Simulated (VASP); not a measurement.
The input files of a VASP run:

**KPOINTS**
```
Automatic mesh
0
Gamma
5 5 5
0 0 0
```

### POSCAR
```
NaI
1
    0.0000000000     3.2997000000     3.2997000000
    3.2997000000     0.0000000000     3.2997000000
    3.2997000000     3.2997000000     0.0000000000
Na I
1 1
Direct
  0.0000000000   0.0000000000   0.0000000000
  0.5000000000   0.5000000000   0.5000000000
```

**INCAR**
```
SYSTEM = NaI
PREC = Accurate
ENCUT = 400
EDIFF = 1E-6
NELM = 100
ALGO = Normal
LREAL = .FALSE.
LASPH = .TRUE.
ISMEAR = 2
SIGMA = 0.2
GGA = PE
LMAXMIX = 4
LWAVE = .FALSE.
LCHARG = .FALSE.
ISIF = 2
```

POTCAR, in this order: Na_pv I (PBE.64 set). Program: vasp_std.

Task: One choice in this input is risky. Which, and does it do harm here?

Result: The risk: Methfessel-Paxton smearing was used on a material with a gap. Here it does little harm: the run (PBE GGA, plane waves, VASP's PBE PAW potentials (set 64)) gives an energy (E0) of -5.3829 eV and a pressure of -0.533 GPa, against -5.3834 eV and -0.521 GPa with the safe setting (ISMEAR = 0, SIGMA = 0.05). The small shift comes from the Fermi level, which lands close to the valence band top, so that some filled states get occupations other than 2 and F differs from E0.
File OSZICAR:
```
       N       E                     dE             d eps       ncg     rms          rms(c)
DAV:   1     0.713892726639E+02    0.71389E+02   -0.58658E+03   228   0.905E+02
DAV:   2     0.700357869448E+00   -0.70689E+02   -0.67074E+02   234   0.214E+02
DAV:   3    -0.525489416353E+01   -0.59553E+01   -0.56021E+01   262   0.625E+01
DAV:   4    -0.545479601329E+01   -0.19990E+00   -0.20107E+00   254   0.119E+01
DAV:   5    -0.545942355707E+01   -0.46275E-02   -0.46292E-02   276   0.182E+00    0.159E+00
DAV:   6    -0.538997678578E+01    0.69447E-01   -0.97585E-02   253   0.201E+00    0.109E+00
DAV:   7    -0.537970246518E+01    0.10274E-01   -0.79950E-02   261   0.169E+00    0.606E-01
DAV:   8    -0.538204528855E+01   -0.23428E-02   -0.60469E-03   226   0.736E-01    0.170E-01
DAV:   9    -0.538200489478E+01    0.40394E-04   -0.15806E-04   247   0.134E-01    0.519E-02
DAV:  10    -0.538202567621E+01   -0.20781E-04   -0.50195E-05   256   0.809E-02    0.718E-03
DAV:  11    -0.538202651110E+01   -0.83489E-06   -0.51853E-06   229   0.243E-02
   1 F= -.53820265E+01 E0= -.53829495E+01  d E =0.369200E-02
```

The compound is NaI in the rock salt structure. The cell was not relaxed at this level.
